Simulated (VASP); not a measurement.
# Rb2NaBiF6 in VASP: notebook

Runs on Rb2NaBiF6. Level: revPBE. Tasks: single point.

Program: VASP 6.6.1. These are calculated values, not measurements. Logs are shortened: lines on timing, memory, paths and dates and some standing lists are left out, and cuts for length are marked.

## 1. Starting point

The cell holds a slab with vacuum, 10 atoms: a = 6.273 Å, b = 6.297 Å, c = 13.054 Å, α = 90.00°, β = 90.00°, γ = 59.91°.

The cell was built by a generator and needn't be a form met in nature.

## 2. Single point, revPBE, collinear spin, zero start

INCAR

```
SYSTEM = Rb2NaBiF6
PREC     = Accurate       ! precision mode
ENCUT    = 520            ! plane-wave cutoff, eV
EDIFF    = 1E-7           ! SCF threshold, eV
ISMEAR   = -1             ! smearing method
SIGMA    = 0.05           ! smearing width, eV
LREAL    = .False.        ! projectors in reciprocal space
LASPH    = .True.         ! aspherical terms in the spheres
NELM     = 150            ! most SCF steps
ALGO     = Normal         ! electronic algorithm
ISIF     = 2              ! what is computed and relaxed
LWAVE    = .False.        ! write WAVECAR
LCHARG   = .False.        ! write CHGCAR
ISPIN    = 2              ! spin polarisation
MAGMOM   = 0 0 0 0 0 0 0 0 0 0 ! initial moments
LORBIT   = 11             ! projections on sites
GGA      = RE             ! functional
NBANDS   = 56             ! bands
```

KPOINTS

```
Automatic mesh
0
Gamma
  3 3 1
  0 0 0
```

POSCAR

```
Rb2NaBiF6
1.0
   -6.2733740000      0.0000000000      0.0000000000
   -3.1564300000      5.4484020000      0.0000000000
    0.0000000000      0.0000000000    -13.0542930000
Bi Rb Na F
1 2 1 6
Direct
    0.8397730800      0.9146746147      0.8701833182
    0.5226763682      0.5806219879      0.7592870790
    0.2162066502      0.2131331352      0.9578059111
    0.1945497689      0.2172240595      0.6526718835
    0.7396971677      0.6639675266      0.9655447446
    0.5075747535      0.0194231263      0.7536245739
    0.0816303645      0.9979540790      0.7512285805
    0.2072900350      0.7354483021      0.9357317934
    0.0646229915      0.5622246670      0.7472223888
    0.7136272812      0.2802708023      0.9385197651
```

Potentials or basis: VASP PAW PBE potentials, release 64 (Bi_d, Rb_sv, Na_pv, F).

The run is started by

```
$ cat potpaw_PBE.64/Bi_d/POTCAR potpaw_PBE.64/Rb_sv/POTCAR potpaw_PBE.64/Na_pv/POTCAR potpaw_PBE.64/F/POTCAR > POTCAR
$ mpirun -np 1 vasp_std > vasp.out
```

OUTCAR:

```text
SYSTEM = Rb2NaBiF6
   PREC = Accurate
   ENCUT = 520
   EDIFF = 1E-7
   ISMEAR = -1
   LREAL = .False.
   LASPH = .True.
   NELM = 150
   ISIF = 2
   ISPIN = 2
   LORBIT = 11
   GGA = RE

 ion  position               nearest neighbor table
   1  0.840  0.915  0.870-   8 2.17  10 2.21   5 2.33   6 2.39   7 2.41   9 2.52   3 3.57   2 3.83
                             3 3.86   2 3.91   2 3.98   3 3.99
   2  0.523  0.581  0.759-   7 2.70   6 2.72  10 2.87   8 2.87   9 2.94   5 3.18   9 3.35   6 3.58
                             7 3.59   4 3.74   1 3.83   4 3.91   1 3.91   1 3.98   4 4.02   3 4.31
   3  0.216  0.213  0.958-   5 2.91  10 2.97   8 3.05   6 3.11   8 3.27   7 3.31   9 3.35  10 3.36
                             5 3.37   1 3.57   1 3.86   4 3.99   1 3.99   2 4.31   2 4.50   2 4.57
   4  0.195  0.217  0.653-   6 2.17   7 2.25   9 2.27   2 3.74   2 3.91   3 3.99   2 4.02
   5  0.740  0.664  0.966-   1 2.33   3 2.91   2 3.18   3 3.37
   6  0.508  0.019  0.754-   4 2.17   1 2.39   2 2.72   3 3.11   2 3.58
   7  0.082  0.998  0.751-   4 2.25   1 2.41   2 2.70   3 3.31   2 3.59
   8  0.207  0.735  0.936-   1 2.17   2 2.87   3 3.05   3 3.27
   9  0.065  0.562  0.747-   4 2.27   1 2.52   2 2.94   3 3.35   2 3.35
  10  0.714  0.280  0.939-   1 2.21   2 2.87   3 2.97   3 3.36

  LATTYP: Found a simple monoclinic cell.
 ALAT       =     6.2733740000
 B/A-ratio  =     2.0809046296
 C/A-ratio  =     1.0005741289
 COS(beta)  =    -0.4965677958

  Lattice vectors:

 A1 = (  -6.2733740000,   0.0000000000,   0.0000000000)
 A2 = (   0.0000000000,   0.0000000000,  13.0542930000)
 A3 = (   3.1169440000,   5.4484020000,   0.0000000000)

Analysis of symmetry for initial positions (statically):
=====================================================================
 Subroutine PRICEL returns:
 Original cell was already a primitive cell.

 Routine SETGRP: Setting up the symmetry group for a
 simple monoclinic supercell.

 Subroutine GETGRP returns: Found  1 space group operations
 (whereof  1 operations were pure point group operations)
 out of a pool of  4 trial point group operations.

The static configuration has the point symmetry C_1 .

Analysis of symmetry for dynamics (positions and initial velocities):
=====================================================================
 Subroutine PRICEL returns:
 Original cell was already a primitive cell.

 Routine SETGRP: Setting up the symmetry group for a
 simple monoclinic supercell.

 Subroutine GETGRP returns: Found  1 space group operations
 (whereof  1 operations were pure point group operations)
 out of a pool of  4 trial point group operations.

The dynamic configuration has the point symmetry C_1 .

Analysis of structural, dynamic, and magnetic symmetry:
=====================================================================
 Subroutine PRICEL returns:
 Original cell was already a primitive cell.

 Routine SETGRP: Setting up the symmetry group for a
 simple monoclinic supercell.

 Subroutine GETGRP returns: Found  1 space group operations
 (whereof  1 operations were pure point group operations)
 out of a pool of  4 trial point group operations.

The overall configuration has the point symmetry C_1 .

 Subroutine INISYM returns: Found  1 space group operations
 (whereof  1 operations are pure point group operations),
 and found     1 'primitive' translations

----------------------------------------------------------------------------------------

                                     Primitive cell

  volume of cell :     446.1940

  direct lattice vectors                    reciprocal lattice vectors
    -6.273374000  0.000000000  0.000000000    -0.159403855 -0.092347648  0.000000000
    -3.156430000  5.448402000  0.000000000     0.000000000  0.183540054  0.000000000
     0.000000000  0.000000000-13.054293000     0.000000000  0.000000000 -0.076603153

  length of vectors
     6.273374000  6.296676480 13.054293000     0.184221815  0.183540054  0.076603153

  position of ions in fractional coordinates (direct lattice)
     0.839773080  0.914674615  0.870183318
     0.522676368  0.580621988  0.759287079
     0.216206650  0.213133135  0.957805911
     0.194549769  0.217224059  0.652671883
     0.739697168  0.663967527  0.965544745
     0.507574754  0.019423126  0.753624574
     0.081630365  0.997954079  0.751228580
     0.207290035  0.735448302  0.935731793
     0.064622992  0.562224667  0.747222389
     0.713627281  0.280270802  0.938519765

  ion indices of the primitive-cell ions
   primitive index   ion index
                 1           1
                 2           2
                 3           3
[... 31 lines left out ...]

 Found      5 irreducible k-points:

 Following reciprocal coordinates:
            Coordinates               Weight
  0.000000  0.000000  0.000000      1.000000
  0.333333 -0.000000  0.000000      2.000000
  0.000000  0.333333  0.000000      2.000000
  0.333333  0.333333  0.000000      2.000000
 -0.333333  0.333333  0.000000      2.000000
   k-points           NKPTS =      5   k-points in BZ     NKDIM =      5   number of bands    NBANDS=     56
   number of dos      NEDOS =    301   number of ions     NIONS =     10
   total plane-waves  NPLWV = 225792
   dimension x,y,z NGX =    48 NGY =   48 NGZ =   98
   dimension x,y,z NGXF=    96 NGYF=   96 NGZF=  196
   ions per type =               1   2   1   6
   NGX,Y,Z   is equivalent  to a cutoff of  12.72, 12.67, 12.48 a.u.
   NGXF,Y,Z  is equivalent  to a cutoff of  25.44, 25.35, 24.96 a.u.
 SYSTEM =  Rb2NaBiF6
   PREC   = accura    normal or accurate (medium, high low for compatibility)
   ISTART =      0    job   : 0-new  1-cont  2-samecut
   ICHARG =      2    charge: 1-file 2-atom 10-const
   ISPIN  =      2    spin polarized calculation?
   LNONCOLLINEAR =      F non collinear calculations
   LSORBIT =      F    spin-orbit coupling
   LASPH  =      T    aspherical Exc in radial PAW
   ENCUT  =  520.0 eV  38.22 Ry    6.18 a.u.  11.66 11.71 24.27*2*pi/ulx,y,z
   NELM   =    150;   NELMIN=  2; NELMDL= -5     # of ELM steps
   EDIFF  = 0.1E-06   stopping-criterion for ELM
   LREAL  =      F    real-space projection
   EDIFFG = 0.1E-05   stopping-criterion for IOM
   NSW    =      0    number of steps for IOM
   IBRION =     -1    ionic relax: 0-MD 1-quasi-New 2-CG
   NFREE  =      0    steps in history (QN), initial steepest desc. (CG)
   ISIF   =      2    stress and relaxation
   ISYM   =      2    0-nonsym 1-usesym 2-fastsym
   POTIM  = 0.5000    time-step for ionic-motion
   TEBEG  =    0.0;   TEEND  =   0.0 temperature during run
   PSTRESS=    0.0 pullay stress
   NELECT =      82.0000    total number of electrons
   NUPDOWN=      -1.0000    fix difference up-down
   EMIN   =  10.00;   EMAX   =-10.00  energy-range for DOS
   EFERMI =   0.00;   METHOD = LEGACY
   ISMEAR =    -1;   SIGMA  =   0.05  broadening in eV -4-tet -1-fermi 0-gaus
   EFERMI_NEDOS =   21; number of points for ismear=-14 and -15
   IALGO  =     38    algorithm
   IMIX   =      4    mixing-type and parameters
     AMIX     =   0.40;   BMIX     =  1.00
     AMIX_MAG =   1.60;   BMIX_MAG =  1.00
  volume/ion in A,a.u.               =      44.62       301.11
  Fermi-wavevector in a.u.,A,eV,Ry     =   0.930761  1.758883 11.786948  0.866316
  Thomas-Fermi vector in A             =   2.057183
   LORBIT       =     11    0 simple, 1 ext, 2 COOP (PROOUT), +10 PAW based schemes
   GGA     = RE    functional components
   LHFCALC =     F    Hartree Fock is set to
   AEXX    =    0.0000 exact exchange contribution
   IVDW    =     0    specifies the selected vdW correction
   LEPSILON=     F    determine dielectric tensor
   LRPA    =     F    only Hartree local field effects (RPA)
 spin polarized calculation
  energy-cutoff  :      520.00
  volume of cell :      446.19
 maximum number of plane-waves:     12051
 NGX is ok and might be reduce to    48
   NGX = 23   NGY = 23   NGZ = 49

 number of electron      81.9999998 magnetization      -0.0000000

 number of electron      81.9999998 magnetization       0.0000000

 Free energy of the ion-electron system (eV)
  ---------------------------------------------------
  ext. energy  EPLUGINS =         0.00000000
  ---------------------------------------------------
  free energy    TOTEN  =       -40.01786457 eV

  energy without entropy =      -40.01786457  energy(sigma->0) =      -40.01786457

 E-fermi :  -1.4375     XC(G=0):  -4.2168

 val. band max:       -2.6419287363   @ k =  -0.3333   0.3333   0.0000
 cond. band min:       0.2158820282   @ k =   0.0000   0.0000   0.0000
 fundamental gap:      2.8578107645
 Fermi energy:        -1.4375253567

 spin component 1

 k-point     1 :       0.0000    0.0000    0.0000
  band No.  band energies     occupation
      1     -27.4968      1.00000
      2     -27.2117      1.00000
      3     -25.2914      1.00000
      4     -25.2692      1.00000
      5     -25.2266      1.00000
      6     -24.7571      1.00000
[... 269 lines left out ...]
     52       4.9382      0.00000
     53       5.1556      0.00000
 Fermi energy:        -1.4375253567

 spin component 2

 k-point     1 :       0.0000    0.0000    0.0000
  band No.  band energies     occupation
      1     -27.4968      1.00000
      2     -27.2117      1.00000
      3     -25.2914      1.00000
      4     -25.2692      1.00000
      5     -25.2266      1.00000
      6     -24.7571      1.00000
[... 269 lines left out ...]
     52       4.9382      0.00000
     53       5.1556      0.00000
 [bands above 53 left out]

------------------------ aborting loop because EDIFF is reached ----------------------------------------

  FORCE on cell =-STRESS in cart. coord.  units (eV):
  Direction    XX          YY          ZZ          XY          YZ          ZX
  --------------------------------------------------------------------------------------
  -------------------------------------------------------------------------------------
  Total        3.0985000      2.3347657     -2.1078660      0.2528384      0.3517761      1.5952988
  in kB       11.1259834      8.3835934     -7.5688502      0.9078833      1.2631452      5.7283420
  external PRESSURE =       3.9802422 kB  Pullay stress =       0.0000000 kB

 VOLUME and BASIS-vectors are now :
 -----------------------------------------------------------------------------
  energy-cutoff  :      520.00
  volume of cell :      446.19
      direct lattice vectors                 reciprocal lattice vectors
    -6.273374000  0.000000000  0.000000000    -0.159403855 -0.092347648  0.000000000
    -3.156430000  5.448402000  0.000000000     0.000000000  0.183540054  0.000000000
     0.000000000  0.000000000-13.054293000     0.000000000  0.000000000 -0.076603153

 POSITION                                       TOTAL-FORCE (eV/Angst)
 -----------------------------------------------------------------------------------
     -8.15532      4.98352    -11.35963        -0.565004     -1.287717      0.715066
     -5.11164      3.16346     -9.91196         0.079394     -0.262640     -0.367801
     -2.02908      1.16124    -12.50348         0.239033      0.225708     -0.040867
     -1.90614      1.18352     -8.52017         0.074797      0.171932     -0.747486
     -6.73616      3.61756    -12.60450        -0.888981      1.048852      0.250830
     -3.24551      0.10583     -9.83804        -0.488219      0.178531      0.241725
     -3.66207      5.43725     -9.80676         0.627135      0.693098      0.239412
     -3.62180      4.00702    -12.21532         0.189807      0.140877     -0.393588
     -2.18003      3.06323     -9.75446         0.408363     -0.091343      0.110547
     -5.36151      1.52703    -12.25171         0.323676     -0.817297     -0.007839
 -----------------------------------------------------------------------------------
    total drift:                                0.000094     -0.000823     -0.001981

  FREE ENERGIE OF THE ION-ELECTRON SYSTEM (eV)
  ---------------------------------------------------
  free  energy   TOTEN  =       -40.0178645673 eV

  energy  without entropy=      -40.0178645673  energy(sigma->0) =      -40.01786457

 total charge

# of ion       s       p       d       tot
------------------------------------------
    1        1.682   0.740  10.024  12.446
    2        1.941   5.353   0.025   7.318
    3        1.937   5.356   0.014   7.306
    4        0.042   5.978   0.000   6.020
    5        1.744   4.306   0.000   6.050
    6        1.740   4.353   0.000   6.094
    7        1.739   4.344   0.000   6.083
    8        1.745   4.330   0.000   6.075
    9        1.737   4.335   0.000   6.071
   10        1.748   4.318   0.000   6.066
--------------------------------------------------
tot         16.055  43.413  10.062  69.530

 magnetization (x)

# of ion       s       p       d       tot
------------------------------------------
    1       -0.000  -0.000   0.000   0.000
    2        0.000  -0.000   0.000   0.000
    3        0.000  -0.000   0.000   0.000
    4       -0.000  -0.000   0.000  -0.000
    5       -0.000  -0.000   0.000  -0.000
    6       -0.000   0.000   0.000   0.000
    7       -0.000  -0.000   0.000  -0.000
    8       -0.000   0.000   0.000   0.000
    9        0.000  -0.000   0.000  -0.000
   10       -0.000  -0.000   0.000  -0.000
--------------------------------------------------
tot          0.000  -0.000   0.000   0.000
```

Run time: 8.4 min. Hardware: 1 thread of Intel Xeon Platinum 8488C (Sapphire Rapids), shared host; peak memory 0.79 GiB.

What came out:

```
Free energy                                           : -40.0179 eV
Largest force                                         : 1.578 eV/Å
Band gap on the k mesh                                : 2.86 eV, indirect (least direct gap 3.43 eV)
Net moment                                            : 0.00 μB per cell
Valence electrons inside the program's atomic spheres : Bi 12.45; Rb 7.32, 7.31; Na 6.02; F 6.05, 6.09, 6.08, 6.07
```

Forces on the atoms (eV/Å):
```
Bi  -0.565 -1.288  0.715
Rb   0.079 -0.263 -0.368
Rb   0.239  0.226 -0.041
Na   0.075  0.172 -0.747
F   -0.889  1.049  0.251
F   -0.488  0.179  0.242
F    0.627  0.693  0.239
F    0.190  0.141 -0.394
F    0.408 -0.091  0.111
F    0.324 -0.817 -0.008
```

Caveat: the PAW data sets were made with another functional, which shifts forces and pressure a little; spin-orbit coupling is left out, which as a rule narrows the gap of such compounds by several tenths of an eV. revPBE gaps usually lie below the measured ones, often by a third to a half.

## 3. Single point, revPBE, collinear spin, zero start

INCAR

```
ALGO = Fast
EDIFF = 1E-6
ENCUT = 520
GGA = RE
ISIF = 2
ISMEAR = -1
ISPIN = 2
LASPH = True
LCHARG = False
LORBIT = 11
LREAL = False
LWAVE = False
MAGMOM = 0 0 0 0 0 0 0 0 0 0
NBANDS = 56
NELM = 150
PREC = Accurate
SIGMA = 0.05
```

KPOINTS

```
k-points
0
Gamma
  3 3 1
```

POSCAR

```
Rb2NaBiF6
1.0
   -6.2733740000      0.0000000000      0.0000000000
   -3.1564300000      5.4484020000      0.0000000000
    0.0000000000      0.0000000000    -13.0542930000
Bi Rb Na F
1 2 1 6
Direct
    0.8494429727      0.8949701215      0.8726448839
    0.5125964984      0.5976310118      0.7616210238
    0.2037673591      0.2255659549      0.9555424411
    0.1835897278      0.2401006754      0.6583157740
    0.7736881799      0.6542485301      0.9745127522
    0.4633228793      0.0608989572      0.7359622616
    0.1053689071      0.0251161717      0.7247692387
    0.1983230752      0.7536819053      0.9373288159
    0.0775765146      0.5353400869      0.7413843094
    0.7043635831      0.2866161491      0.9436914738
```

Potentials or basis: VASP PAW PBE potentials, release 64 (Bi_d, Rb_sv, Na_pv, F).

The run is started by

```
$ cat potpaw_PBE.64/Bi_d/POTCAR potpaw_PBE.64/Rb_sv/POTCAR potpaw_PBE.64/Na_pv/POTCAR potpaw_PBE.64/F/POTCAR > POTCAR
$ mpirun -np 1 vasp_std > vasp.out
```

It took 10 min on 1 thread of Intel Xeon Platinum 8488C (Sapphire Rapids), shared host; peak memory 0.78 GiB.

The run converged. Its results:

* Free energy: -38.5773 eV
* Largest force: 4.644 eV/Å
* Band gap on the k mesh: 3.46 eV, direct
* Net moment: 0.00 μB per cell
* Valence electrons inside the program's atomic spheres: Bi 12.42; Rb 7.32, 7.31; Na 6.14; F 6.05, 6.10, 6.08, 6.04

Forces in eV/Å, atoms in the order of the input:
```
Bi   0.112  0.447  1.804
Rb   0.044 -0.305  0.185
Rb   0.044 -0.032  0.062
Na   0.402  1.641  2.894
F   -0.672  1.123  0.359
F   -3.645 -1.890 -2.169
F    3.360 -1.441 -1.521
F   -0.295 -0.032 -0.448
F    0.213  2.155 -1.537
F    0.437 -1.665  0.371
```

Levels at points of the mesh, in eV from the valence-band top:
Spin up:
```tsv
k point	band 37	band 38	band 39	band 40	band 41	band 42	band 43	band 44	band 45	band 46
(0.00, 0.00, 0.00)	-1.09	-1.05	-0.72	-0.64	0.00	3.46	4.16	4.25	4.55	5.28
```
Spin down:
| k point | band 39 | band 40 | band 41 | band 42 | band 43 | band 44 |
| --- | --- | --- | --- | --- | --- | --- |
| (0.00, 0.00, 0.00) | -0.72 | -0.64 | 0.00 | 3.46 | 4.16 | 4.25 |

Caveat: the PAW data sets were made with another functional, which shifts forces and pressure a little; spin-orbit coupling is left out, which as a rule narrows the gap of such compounds by several tenths of an eV.

## 4. Single point, revPBE, collinear spin, zero start

INCAR

```
SYSTEM = Rb2NaBiF6
PREC = Accurate ; ENCUT = 520
EDIFF = 1E-6 ; ISMEAR = -1
SIGMA = 0.05 ; LREAL = .FALSE.
LASPH = .TRUE. ; NELM = 150
ALGO = Normal ; ISIF = 2
LWAVE = .FALSE. ; LCHARG = .FALSE.
ISPIN = 2 ; MAGMOM = 0 0 0 0 0 0 0 0 0 0
LORBIT = 11 ; GGA = RE
NBANDS = 56
```

KPOINTS

```
regular mesh
0
G
  3 3 1
  0 0 0
```

POSCAR

```
Rb2NaBiF6
1.0
   -6.2733740000      0.0000000000      0.0000000000
   -3.1564300000      5.4484020000      0.0000000000
    0.0000000000      0.0000000000    -13.0542930000
Bi Rb Na F
1 2 1 6
Direct
    0.8575726928      0.8790265476      0.8723671209
    0.5044385250      0.6103951214      0.7632881382
    0.1925373061      0.2362867131      0.9533638474
    0.1537961882      0.2865008859      0.6421630800
    0.8028327432      0.6782456581      0.9799861241
    0.5279851299      0.0524671271      0.7429944310
    0.0647228789      0.0204617794      0.7171040975
    0.1977094746      0.7697980068      0.9446796544
    0.0532010592      0.5679358829      0.7539811616
    0.7100407783      0.2405707215      0.9438054592
```

The run is started by

```
$ cat potpaw_PBE.64/Bi_d/POTCAR potpaw_PBE.64/Rb_sv/POTCAR potpaw_PBE.64/Na_pv/POTCAR potpaw_PBE.64/F/POTCAR > POTCAR
$ mpirun -np 1 vasp_std > vasp.out
```

It took 8.8 min on 1 thread of Intel Xeon Platinum 8488C (Sapphire Rapids), shared host; peak memory 0.79 GiB.

The run converged. Its results:

* Free energy: -40.0296 eV
* Largest force: 3.634 eV/Å
* Band gap on the k mesh: 3.40 eV, indirect (least direct gap 3.76 eV)
* Net moment: 0.00 μB per cell
* Valence electrons inside the program's atomic spheres: Bi 12.56; Rb 7.32, 7.31; Na 6.02; F 6.11, 6.07, 6.09, 6.10, 6.08

Forces on the atoms (eV/Å):
```
Bi  -0.894  1.975  2.916
Rb   0.130 -0.272  0.009
Rb  -0.080 -0.316 -0.041
Na  -0.120 -0.689 -0.624
F    1.297 -0.843 -1.593
F    0.206  0.131  0.037
F    0.125  0.327 -0.071
F   -0.860 -0.217 -0.335
F    0.158 -0.350 -0.060
F    0.039  0.255 -0.238
```

Levels at points of the mesh, in eV from the valence-band top:
Spin up:
```
           k point  band 39  band 40  band 41  band 42  band 43  band 44
(0.00, 0.00, 0.00)    -0.77    -0.52    -0.36     3.40     4.57     4.85
```
Spin down:
```tsv
k point	band 37	band 38	band 39	band 40	band 41	band 42	band 43	band 44	band 45	band 46
(0.00, 0.00, 0.00)	-1.17	-1.11	-0.77	-0.52	-0.36	3.40	4.57	4.85	5.55	5.92
```

Caveat: the PAW data sets were made with another functional, which shifts forces and pressure a little; spin-orbit coupling is left out, which as a rule narrows the gap of such compounds by several tenths of an eV.
